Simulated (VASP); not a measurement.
Write the native input for VASP 6.6.1 that does the following.

* Task: single point
* Functional: PBE
* Potentials or basis: VASP PAW PBE potentials, release 64 (W_sv, Au)
* Cutoff: 520 eV
* k mesh: 8 × 8 × 5
* Occupations: fermi-dirac, width 0.05 eV
* Spin: no spin polarisation
* Further INCAR settings: ALGO = Normal; EDIFF = 1e-07; NBANDS = 33

The structure of WAu lies in POSCAR:

```
WAu
1.0
    3.8746706400      0.0000000000      0.0000000000
   -1.9373353200      3.3555632100      0.0000000000
    0.0000000000      0.0000000000      5.6807456400
W Au
2 2
Direct
    0.6666666700      0.3333333300      0.2500000000
    0.3333333300      0.6666666700      0.7500000000
    0.0000000000      0.0000000000      0.0000000000
    0.0000000000      0.0000000000      0.5000000000
```

The cell was built by a generator and needn't be a form met in nature.

One way to write it, as run:

INCAR

```
PREC     = Accurate       # precision mode
ENCUT    = 520            # plane-wave cutoff, eV
EDIFF    = 1E-7           # SCF threshold, eV
ISMEAR   = -1             # smearing method
SIGMA    = 0.05           # smearing width, eV
LREAL    = F              # projectors in reciprocal space
LASPH    = T              # aspherical terms in the spheres
NELM     = 80             # most SCF steps
ALGO     = Normal         # electronic algorithm
ISIF     = 2              # what is computed and relaxed
LWAVE    = F              # write WAVECAR
LCHARG   = F              # write CHGCAR
GGA      = PE             # functional
NBANDS   = 33             # bands
```

KPOINTS

```
Automatic mesh
0
Gamma
  8 8 5
```

Potentials or basis: VASP PAW PBE potentials, release 64 (W_sv, Au).

The run is started by

```sh
$ cat potpaw_PBE.64/W_sv/POTCAR potpaw_PBE.64/Au/POTCAR > POTCAR
$ mpirun -np 1 vasp_std > vasp.out
```

Results of the run:

| Item | Value |
| --- | --- |
| Pressure | 12.4 GPa |
| Band gap on the k mesh | none (metal or under the smearing width) |

Wall time 76 s on 1 thread of Intel(R) Xeon(R) Platinum 8259CL CPU @ 2.50GHz (Skylake/Cascade Lake) (shared host), peak memory 0.22 GiB.
